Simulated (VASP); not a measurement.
Input:

```xyz
4
Lattice="4.4459 0.0000 0.0000 0.0000 2.7609 0.0000 0.0000 0.0000 4.8210" Properties=species:S:1:pos:R:3 pbc="T T T"
Mo     1.1115     0.0000     3.9971
Mo     3.3344     0.0000     0.8240
Ir     1.1115     1.3805     1.5627
Ir     3.3344     1.3805     3.2583
```

The numbers are results of PBE GGA, VASP's PBE PAW potentials (set 64) (plane waves; VASP), not measurements. Run with 400 eV cut-off, 5×8×5 Γ-centred mesh, first-order Methfessel-Paxton smearing of 0.10 eV, potentials Mo_sv Ir.

Task: Give the stress tensor in GPa (positive for a compressed cell).

Result: 
```
2.52  0.00  0.00
0.00  4.81  0.00
0.00  0.00  3.22
```
The pressure is its mean diagonal, 3.52 GPa.

The structure comes from a computed database's MoIr entry (Pmma); how it stands against other phases isn't given here. The cell was not relaxed at this level.
